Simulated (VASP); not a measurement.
A 71-atom supercell of SiC (4h) holds Si vacancy in charge state -1. It is relaxed twice in PBE, and HSE06 single points follow at those geometries, with the total moment held at 1 and at 3 μB. These are HSE06 screened hybrid, VASP's PBE PAW potentials (set 64) (plane waves; VASP) values and carry that method's errors. Settings: PREC = Normal, LREAL = Auto, ISYM = 0, NELECT = 285.0, EDIFF = 1E-5, 400 eV cut-off, 1×1×1 Γ-centred mesh, Gaussian smearing of 0.050 eV, potentials Si C.

The cell is charged, with a uniform compensating background. The supercell is sampled at Γ alone, which is coarse: total energies, pressure and levels can be off, energies of defects by several tenths of an eV.

Task: Which spin state lies lower, and by how much?

Result: The state with 3 μB lies lower, by 0.17 eV.

The cell is a supercell with a defect, built from SiC (4h). The cell's shape and the atoms' positions come from PBE; nothing was relaxed in HSE06.
